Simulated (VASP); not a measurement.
## PrGa3Cu: Ga into a neighbouring Ga vacancy

Wanted: the minimum-energy path in PrGa3Cu for this move: Ga into a neighbouring Ga vacancy. The start is a cell from a database of measured crystal structures.

Main program and level: VASP 6.6.1; PBE, 4f electrons in the core; plane waves and PAW (Pr_3, Ga, Cu).

## (1) The host crystal

It takes space group I4mm (No. 107, tetragonal). Conventional cell: a = 4.209 Å, b = 4.209 Å, c = 10.489 Å, α = 90.00°, β = 90.00°, γ = 90.00°. Pr has 12 Ga at 3.14 to 3.36 Å and 4 Cu at 3.28 Å nearest. Nearest to Ga lie 1 Cu at 2.37 Å and 4 Ga at 2.65 Å and 4 Pr at 3.14 Å. Nearest to Ga lie 2 Cu at 2.45 Å and 6 Ga at 2.65 to 2.98 Å and 4 Pr at 3.36 Å. Cu has 5 Ga at 2.37 to 2.45 Å and 4 Pr at 3.28 Å nearest. Farther neighbours are not listed.

Structure file:

```xyz
5
Lattice="-2.1045 2.1045 5.2443 2.1045 -2.1045 5.2443 2.1045 2.1045 -5.2443" Properties=species:S:1:pos:R:3 pbc="T T T"
Pr    0.0000    0.0000    1.5586
Ga    0.0000    0.0000    7.8076
Ga    2.1045    0.0000    4.1788
Ga    0.0000    2.1045    4.1788
Cu    0.0000    0.0000    5.4339
```

## (2) Relax the host

The later steps need the crystal at this functional's own lattice; a raised cutoff keeps the stress reliable while the cell changes.

INCAR

```
SYSTEM = PrGa3Cu
PREC = Accurate
ENCUT = 390
EDIFF = 1E-06
NELM = 120
ISMEAR = 1
SIGMA = 0.15
LREAL = .FALSE.
ALGO = Normal
GGA = PE
NBANDS = 21
LASPH = .TRUE.
LORBIT = 11
LWAVE = .FALSE.
LCHARG = .FALSE.
KPAR = 3
IBRION = 2
NSW = 40
ISIF = 3
EDIFFG = -0.02
POTIM = 0.4
```

POSCAR

```
PrGa3Cu
1.0
   -2.1045000000      2.1045000000      5.2442500000
    2.1045000000     -2.1045000000      5.2442500000
    2.1045000000      2.1045000000     -5.2442500000
Pr Ga Cu
1 3 1
Direct
    0.1486000000      0.1486000000      0.0000000000
    0.7444000000      0.7444000000      0.0000000000
    0.3984200000      0.8984200000      0.5000000000
    0.8984200000      0.3984200000      0.5000000000
    0.5180800000      0.5180800000      0.0000000000
```

KPOINTS

```
Automatic mesh
0
Gamma
8 8 8
0 0 0
```

PAW data sets: Pr_3, Ga and Cu (PBE family, release 64).

Started as:

```
$ mpirun -np 3 vasp_std
```

What it wrote:

```text
[banner, memory and clock lines left out]
running    3 mpi-ranks, on    1 nodes
 distrk:  each k-point on    1 cores,    3 groups
 distr:  one band on    1 cores,    1 groups

 POSCAR found type information on POSCAR PrGaCu
 POSCAR found :  3 types and       5 ions
 LDA part: xc-table for (Slater+PW92), standard interpolation
 POSCAR, INCAR and KPOINTS ok, starting setup
 FFT: planning ... GRIDC
 FFT: planning ... GRID_SOFT
 FFT: planning ... GRID
 WAVECAR not read
 entering main loop
       N       E                     dE             d eps       ncg     rms          rms(c)
DAV:   1     0.185359235615E+03    0.18536E+03   -0.11108E+04  2478   0.117E+03
DAV:   2    -0.924730294494E+01   -0.19461E+03   -0.18638E+03  2523   0.300E+02
DAV:   3    -0.217417572164E+02   -0.12494E+02   -0.11906E+02  4210   0.766E+01
DAV:   4    -0.222973948935E+02   -0.55564E+00   -0.55050E+00  3473   0.122E+01
DAV:   5    -0.223148658792E+02   -0.17471E-01   -0.17456E-01  3850   0.223E+00    0.172E+01
DAV:   6    -0.264729094067E+02   -0.41580E+01   -0.99971E+01  3184   0.239E+02    0.146E+01
DAV:   7    -0.203549538236E+02    0.61180E+01   -0.20910E+01  2948   0.743E+01    0.562E+00
DAV:   8    -0.201534463863E+02    0.20151E+00   -0.86286E+00  3676   0.666E+01    0.539E+00
DAV:   9    -0.198192684148E+02    0.33418E+00   -0.26251E+00  3629   0.367E+01    0.777E-01
DAV:  10    -0.198299667662E+02   -0.10698E-01   -0.11851E-01  3250   0.273E+00    0.400E-01
DAV:  11    -0.198304302279E+02   -0.46346E-03   -0.47587E-03  4030   0.801E-01    0.221E-01
DAV:  12    -0.198300365556E+02    0.39367E-03   -0.49985E-03  3383   0.177E+00    0.808E-02
DAV:  13    -0.198299432888E+02    0.93267E-04   -0.56316E-04  3936   0.441E-01    0.373E-02
DAV:  14    -0.198299214479E+02    0.21841E-04   -0.45570E-05  3981   0.141E-01    0.178E-02
DAV:  15    -0.198299157958E+02    0.56521E-05   -0.23060E-05  3958   0.100E-01    0.337E-03
DAV:  16    -0.198299158553E+02   -0.59479E-07   -0.41417E-06  3115   0.344E-02
   1 F= -.19829916E+02 E0= -.19830105E+02  d E =-.198299E+02
 curvature:   0.00 expect dE= 0.000E+00 dE for cont linesearch  0.000E+00
 trial: gam= 0.00000 g(F)=  0.234E-02 g(S)=  0.453E-01 ort = 0.000E+00 (trialstep = 0.100E+01)
 search vector abs. value=  0.476E-01
 bond charge predicted
       N       E                     dE             d eps       ncg     rms          rms(c)
DAV:   1    -0.202021228132E+02   -0.37221E+00   -0.69016E+00  2818   0.508E+01    0.456E+00
DAV:   2    -0.201280733857E+02    0.74049E-01   -0.44314E+00  3013   0.527E+01    0.369E+00
DAV:   3    -0.198717592940E+02    0.25631E+00   -0.17948E+00  3161   0.354E+01    0.133E+00
DAV:   4    -0.198505909461E+02    0.21168E-01   -0.21500E-01  3982   0.741E+00    0.311E-01
DAV:   5    -0.198506024294E+02   -0.11483E-04   -0.10474E-02  3679   0.111E+00    0.253E-01
DAV:   6    -0.198505379868E+02    0.64443E-04   -0.41111E-03  4121   0.123E+00    0.529E-02
DAV:   7    -0.198505562431E+02   -0.18256E-04   -0.48917E-04  4108   0.275E-01    0.570E-02
DAV:   8    -0.198505543695E+02    0.18736E-05   -0.73515E-05  3090   0.870E-02    0.202E-02
DAV:   9    -0.198505498411E+02    0.45284E-05   -0.37113E-05  3713   0.646E-02    0.666E-03
DAV:  10    -0.198505494403E+02    0.40083E-06   -0.28043E-06  2579   0.164E-02
   2 F= -.19850549E+02 E0= -.19850722E+02  d E =-.206336E-01
[... from here on, the cycles between the ionic steps are left out ...]
   3 F= -.19850750E+02 E0= -.19850928E+02  d E =-.208345E-01
   4 F= -.19850752E+02 E0= -.19850929E+02  d E =-.208364E-01
   5 F= -.19852417E+02 E0= -.19852664E+02  d E =-.166465E-02
   6 F= -.19854229E+02 E0= -.19854592E+02  d E =-.347724E-02
   7 F= -.19854479E+02 E0= -.19854821E+02  d E =-.249796E-03
   8 F= -.19854541E+02 E0= -.19854865E+02  d E =-.311479E-03
   9 F= -.19854732E+02 E0= -.19855005E+02  d E =-.190820E-03
  10 F= -.19854737E+02 E0= -.19855000E+02  d E =-.196283E-03
 curvature:  -1.35 expect dE=-0.581E-04 dE for cont linesearch -0.204E-06
 trial: gam= 0.23901 g(F)=  0.350E-04 g(S)=  0.801E-05 ort = 0.702E-05 (trialstep = 0.151E+01)
 search vector abs. value=  0.650E-04
 bond charge predicted
       N       E                     dE             d eps       ncg     rms          rms(c)
DAV:   1    -0.198547907476E+02   -0.52893E-04   -0.56668E-03  2478   0.573E-01    0.439E-02
DAV:   2    -0.198548078917E+02   -0.17144E-04   -0.57280E-04  3442   0.445E-01    0.300E-02
DAV:   3    -0.198547937532E+02    0.14138E-04   -0.13013E-04  3133   0.285E-01    0.141E-02
DAV:   4    -0.198547916025E+02    0.21507E-05   -0.12270E-05  3824   0.616E-02    0.479E-03
DAV:   5    -0.198547915750E+02    0.27464E-07   -0.79089E-07  1699   0.163E-02
  11 F= -.19854792E+02 E0= -.19855032E+02  d E =-.543657E-04
 trial-energy change:   -0.000054  1 .order   -0.000054   -0.000068   -0.000041
 step:   3.8040(harm=  3.8040)  dis= 0.00471  next Energy=   -19.854822 (dE=-0.850E-04)
 reached required accuracy - stopping structural energy minimisation
```

Wall time 2.8 min (3 MPI ranks of Intel Xeon 6975P-C (Granite Rapids), shared host); peak memory 0.89 GiB; 7.1 min of CPU time.

Lines that name or quote the potential files are left out of all logs, and their timing lines are given in words.

OUTCAR, selected parts (step 2):

```text
ion  position               nearest neighbor table
   1  0.149  0.149  0.000-   2 3.14   2 3.14   2 3.14   2 3.14   5 3.28   5 3.28   5 3.28   5 3.28
                             4 3.36   4 3.36   3 3.36   3 3.36   4 3.36   3 3.36   3 3.36   4 3.36
   2  0.744  0.744  0.000-   5 2.37   3 2.65   4 2.65   4 2.65   3 2.65   1 3.14   1 3.14   1 3.14
                             1 3.14
   3  0.398  0.898  0.500-   5 2.45   5 2.45   2 2.65   2 2.65   4 2.98   4 2.98   4 2.98   4 2.98
                             1 3.36   1 3.36   1 3.36   1 3.36
   4  0.898  0.398  0.500-   5 2.45   5 2.45   2 2.65   2 2.65   3 2.98   3 2.98   3 2.98   3 2.98
                             1 3.36   1 3.36   1 3.36   1 3.36
   5  0.518  0.518  0.000-   2 2.37   3 2.45   4 2.45   3 2.45   4 2.45   1 3.28   1 3.28   1 3.28
                             1 3.28

  LATTYP: Found a body centered tetragonal cell.
 ALAT       =     4.2090000000
 C/A-ratio  =     2.4919220718

 Subroutine GETGRP returns: Found  8 space group operations
 (whereof  8 operations were pure point group operations)

The static configuration has the point symmetry C_4v.

 Found     59 irreducible k-points:

   k-points           NKPTS =     59   k-points in BZ     NKDIM =     59   number of bands    NBANDS=     21

   dimension x,y,z NGX =    40 NGY =   40 NGZ =   40
   dimension x,y,z NGXF=    80 NGYF=   80 NGZF=   80

   ENCUT  =  390.0 eV  28.66 Ry    5.35 a.u.   9.71  9.71  9.71*2*pi/ulx,y,z

   NELECT =      31.0000    total number of electrons

 k-points in reciprocal lattice and weights: Automatic mesh
   0.00000000  0.00000000  0.00000000       0.002
   0.12500000  0.00000000 -0.00000000       0.016
   0.25000000  0.00000000 -0.00000000       0.016
   0.37500000  0.00000000 -0.00000000       0.016
   0.50000000  0.00000000 -0.00000000       0.008
   0.12500000  0.12500000 -0.00000000       0.016
   0.25000000  0.12500000 -0.00000000       0.031
   0.37500000  0.12500000 -0.00000000       0.031
   0.50000000  0.12500000 -0.00000000       0.031
[...]
-0.37500000 -0.37500000  0.37500000       0.004
   0.50000000  0.50000000  0.50000000       0.002

 average (electrostatic) potential at core
       1 -37.2343       2 -13.2117       3 -13.3261       4 -13.3261       5 -67.8478

 E-fermi :   3.9957

 k-point     1 :       0.0000    0.0000    0.0000
  band No.  band energies     occupation
    ...
     12       1.1233      2.00000
     13       2.4015      2.00000
     14       2.4015      2.00000
     15       2.4505      2.00000
     16       3.9531      1.45987
     17       5.9846     -0.00000
     18       5.9846     -0.00000
     19       6.6240     -0.00000
     20       6.8413     -0.00000
     21       8.1278      0.00000

 k-point     2 :       0.1250    0.0000   -0.0000
  band No.  band energies     occupation
    ...
     11       0.6770      2.00000
     12       1.1579      2.00000
     13       1.8042      2.00000
     14       2.5394      2.00000
     15       3.2478      2.00000
     16       4.0705      0.26085
     17       5.1663     -0.00000
     18       5.7680     -0.00000
     19       6.4396     -0.00000
     20       7.7858      0.00000
    ...

 k-point     3 :       0.2500    0.0000   -0.0000
  band No.  band energies     occupation
    ...
     11       0.6499      2.00000
     12       1.0791      2.00000
     13       1.9358      2.00000
     14       2.8675      2.00000
     15       2.9552      2.00000
     16       4.4227     -0.00043
     17       4.5160     -0.00001
     18       6.0383     -0.00000
     19       6.6100     -0.00000
     20       7.6274      0.00000
    ...

  Total       -0.0095431     -0.0095431      0.0069831      0.0000000     -0.0000000      0.0000000
  in kB       -0.1598292     -0.1598292      0.1169542      0.0000000     -0.0000000      0.0000000
  external PRESSURE =      -0.0675681 kB  Pullay stress =       0.0000000 kB

  energy-cutoff  :      390.00
  volume of cell :       95.66
      direct lattice vectors                 reciprocal lattice vectors
    -2.133039605  2.133039605  5.256371898     0.000000000  0.234407274  0.095122645
     2.133039605 -2.133039605  5.256371898     0.234407274  0.000000000  0.095122645
     2.133039605  2.133039605 -5.256371898     0.234407274  0.234407274  0.000000000

 POSITION                                       TOTAL-FORCE (eV/Angst)
 -----------------------------------------------------------------------------------
      0.00000      0.00000      1.56877         0.000000      0.000000      0.011938
      0.00000      0.00000      7.81251        -0.000000     -0.000000     -0.014459
      2.13304      0.00000      4.20644        -0.000000      0.000000      0.002500
      0.00000      2.13304      4.20644         0.000000     -0.000000      0.002500
      0.00000      0.00000      5.41714        -0.000000     -0.000000     -0.002479
 -----------------------------------------------------------------------------------
    total drift:                                0.000003      0.000003     -0.000027

  FREE ENERGIE OF THE ION-ELECTRON SYSTEM (eV)
  ---------------------------------------------------
  free  energy   TOTEN  =       -19.8547915750 eV

  energy  without entropy=      -19.8555140968  energy(sigma->0) =      -19.85503242

 reached required accuracy - stopping structural energy minimisation

 total charge
# of ion       s       p       d       tot
------------------------------------------
    1        2.055   5.771   0.863   8.690
    2        1.164   1.182   0.092   2.437
    3        1.118   1.131   0.097   2.346
    4        1.118   1.131   0.097   2.346
    5        0.474   0.438   9.133  10.044
--------------------------------------------------
tot          5.929   9.653  10.282  25.863

[... 3 further parts left out ...]
```

CONTCAR:

```
PrGa3Cu
   1.00000000000000
    -2.1330396052766281    2.1330396052766281    5.2563718982088421
     2.1330396052766281   -2.1330396052766281    5.2563718982088421
     2.1330396052766281    2.1330396052766281   -5.2563718982088421
  Pr              Ga              Cu
     1     3     1
Direct
     0.1492256069779352    0.1492256069779352    0.0000000000000000
     0.7431470547893815    0.7431470547893815    0.0000000000000000
     0.4001275580787604    0.9001275580787603    0.5000000000000000
     0.9001275580787603    0.4001275580787604    0.5000000000000000
     0.5152922220751641    0.5152922220751641    0.0000000000000000
```

The data set Pr_3 holds the 4f electrons frozen in the core, so no f bands or f moments appear. This run has no spin polarisation. Its electron count is odd, so without a moment it is a metal by construction. The data set Ga keeps the semicore shell frozen, which is cheaper and a little less accurate. The run keeps the 8 symmetry operations of its start, so it cannot find a distortion of lower symmetry.

The steps of the relaxation:

```
step  energy less that of the first step (eV)  largest force (eV/Å)  pressure (GPa)  volume (Å³)
   1                                   0.0000                0.1306            2.41        92.91
   2                                  -0.0206                0.1162           -0.37        95.94
   3                                  -0.0208                0.1172           -0.08        95.63
   4                                  -0.0208                0.1168           -0.10        95.68
   5                                  -0.0225                0.0967           -0.11        95.66
   6                                  -0.0243                0.0503           -0.04        95.61
   7                                  -0.0246                0.0411            0.11        95.52
   8                                  -0.0246                0.0349            0.12        95.46
   9                                  -0.0248                0.0218           -0.01        95.64
  10                                  -0.0248                0.0244           -0.03        95.68
  11                                  -0.0249                0.0145           -0.01        95.66
```

```
conventional cell, symmetrised  before   after  change
                         a (Å)   4.209   4.266  +1.4 %
                         b (Å)   4.209   4.266  +1.4 %
                         c (Å)  10.489  10.513  +0.2 %
              volume (Å³/atom)   18.58   19.13  +3.0 %
```

The atoms that moved most (Å, as changes of fractional coordinates times the final cell):

```
atom     dx     dy      dz  length
 Cu5  0.000  0.000  -0.029   0.029
 Ga4  0.000  0.000   0.018   0.018
 Ga3  0.000  0.000   0.018   0.018
 Ga2  0.000  0.000  -0.013   0.013
 Pr1  0.000  0.000   0.007   0.007
```

Final coordinates:

```xyz
5
Lattice="-2.1330 2.1330 5.2564 2.1330 -2.1330 5.2564 2.1330 2.1330 -5.2564" Properties=species:S:1:pos:R:3 pbc="T T T"
Pr    0.0000    0.0000    1.5688
Ga    0.0000    0.0000    7.8125
Ga    2.1330    0.0000    4.2064
Ga    0.0000    2.1330    4.2064
Cu    0.0000    0.0000    5.4171
```

Numbers from this step:

```
electronic cycles       : 82
electrons               : 31
free energy (TOTEN)     : -19.85 eV
energy at zero smearing : -19.86 eV
Fermi energy            : 3.996 eV
metallic                : yes
```

The run ended after 11 ionic steps, 0.025 eV below its first step, once forces and stress met EDIFFG = -0.02.

(Continued in part 2 of 4.)

[Lines on the potential files, build, host, timing and source positions are cut from VASP's logs without a mark.]

[Logs are printed without paths, hosts, clocks, repeated set-up lines and the standing remarks that a program may print on its own settings, such as how far it seeks lower states.]

[Hosts, paths, dates, database ids (printed as entryN), source tags and the programs' standing remarks are cut or masked in the printed files.]

[Runs that stopped without an error message from VASP are left out.]
